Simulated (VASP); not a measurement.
All values below come from revPBE GGA, VASP's PBE PAW potentials (set 64) (plane waves; VASP).

Input for VASP

INCAR:
```
SYSTEM = PtTe2
PREC = Accurate; ENCUT = 520; LREAL = .False.
LASPH = .True.
EDIFF = 1E-7; NELM = 100; ALGO = Normal
LMAXMIX = 6
ISMEAR = -5
GGA = RE
ISIF = 2
LWAVE = .False.; LCHARG = .True.; LORBIT = 11
NEDOS = 601
LEFG = .True.
```

### KPOINTS
```
Automatic mesh
0
Gamma
10 10 6
0 0 0
```

File POSCAR:
```
PtTe2
5.5534460
  0.3687223338  -0.6386457448   0.0000000000
  0.3687223338   0.6386457448   0.0000000000
  0.0000000000   0.0000000000   0.9999999368
Te Pt
2 1
Cartesian
  0.3687223338   0.2128823407   0.2463861261
  0.3687223338  -0.2128823407   0.7536138107
  0.0000000000   0.0000000000   0.9999999368
```

POTCAR, in this order: Te Pt (PBE.64 set). Program: vasp_std.

The run wrote:

### OSZICAR
```
       N       E                     dE             d eps       ncg     rms          rms(c)
DAV:   1     0.108191820960E+03    0.10819E+03   -0.92813E+03  2184   0.123E+03
DAV:   2    -0.837365117095E+01   -0.11657E+03   -0.11439E+03  2771   0.212E+02
DAV:   3    -0.126988391043E+02   -0.43252E+01   -0.42939E+01  2685   0.440E+01
DAV:   4    -0.127589626032E+02   -0.60123E-01   -0.60030E-01  3071   0.549E+00
DAV:   5    -0.127595236710E+02   -0.56107E-03   -0.56224E-03  2734   0.430E-01    0.117E+01
DAV:   6    -0.125426739622E+02    0.21685E+00   -0.25229E+00  2251   0.147E+01    0.799E+00
DAV:   7    -0.124224363819E+02    0.12024E+00   -0.60404E-01  2209   0.791E+00    0.359E+00
DAV:   8    -0.124037013735E+02    0.18735E-01   -0.68707E-02  2307   0.219E+00    0.857E-01
DAV:   9    -0.124024351457E+02    0.12662E-02   -0.11540E-02  2573   0.103E+00    0.372E-01
DAV:  10    -0.124027743429E+02   -0.33920E-03   -0.16801E-03  2441   0.304E-01    0.998E-02
DAV:  11    -0.124028332324E+02   -0.58890E-04   -0.17457E-04  2783   0.123E-01    0.559E-02
DAV:  12    -0.124028276366E+02    0.55958E-05   -0.20851E-05  2384   0.320E-02    0.362E-02
DAV:  13    -0.124028144276E+02    0.13209E-04   -0.11312E-05  2580   0.218E-02    0.632E-03
DAV:  14    -0.124028068667E+02    0.75610E-05   -0.17772E-06  2608   0.114E-02    0.164E-03
DAV:  15    -0.124028057503E+02    0.11163E-05   -0.55033E-07  2468   0.484E-03    0.130E-03
DAV:  16    -0.124028058443E+02   -0.93926E-07   -0.12479E-08  1899   0.780E-04
   1 F= -.12402806E+02 E0= -.12402806E+02  d E =0.000000E+00
```

### OUTCAR
```
------------------------ aborting loop because EDIFF is reached ----------------------------------------
  FORCE on cell =-STRESS in cart. coord.  units (eV):
  Direction    XX          YY          ZZ          XY          YZ          ZX
  --------------------------------------------------------------------------------------
  Total        0.0585545      0.0585545      0.0414603      0.0000000      0.0000000      0.0000000
  in kB        1.1630374      1.1630372      0.8235048      0.0000000      0.0000000      0.0000000
  external PRESSURE =       1.0498598 kB  Pullay stress =       0.0000000 kB
  volume of cell :       80.66
      direct lattice vectors                 reciprocal lattice vectors
     2.047679570 -3.546684657  0.000000000     0.244178829 -0.140976729  0.000000000
     2.047679570  3.546684657  0.000000000     0.244178829  0.140976729  0.000000000
     0.000000000  0.000000000  5.553445649     0.000000000  0.000000000  0.180068387
  FREE ENERGIE OF THE ION-ELECTRON SYSTEM (eV)
  ---------------------------------------------------
  free  energy   TOTEN  =       -12.4028058443 eV

  energy  without entropy=      -12.4028058443  energy(sigma->0) =      -12.40280584

 total charge

# of ion       s       p       d       tot
------------------------------------------
    1        1.395   1.852   0.058   3.305
    2        1.395   1.852   0.058   3.305
    3        0.653   0.600   8.050   9.304
--------------------------------------------------
tot          3.443   4.304   8.165  15.913

 Electric field gradients after diagonalization (V/A^2)
 (convention: |V_zz| > |V_xx| > |V_yy|)
----------------------------------------------------------------------
 ion       V_xx      V_yy      V_zz     asymmetry (V_yy - V_xx)/ V_zz
----------------------------------------------------------------------
   1       9.206     9.205   -18.411       0.000
   2       9.206     9.205   -18.411       0.000
   3     -55.562   -55.562   111.124       0.000
```
(Selected blocks of OUTCAR.)

For a metal the tetrahedron method with Blöchl corrections gives inexact stress and forces.

The compound is PtTe2 in the 1T layered structure. It was relaxed first, which changed the volume by +10 %.
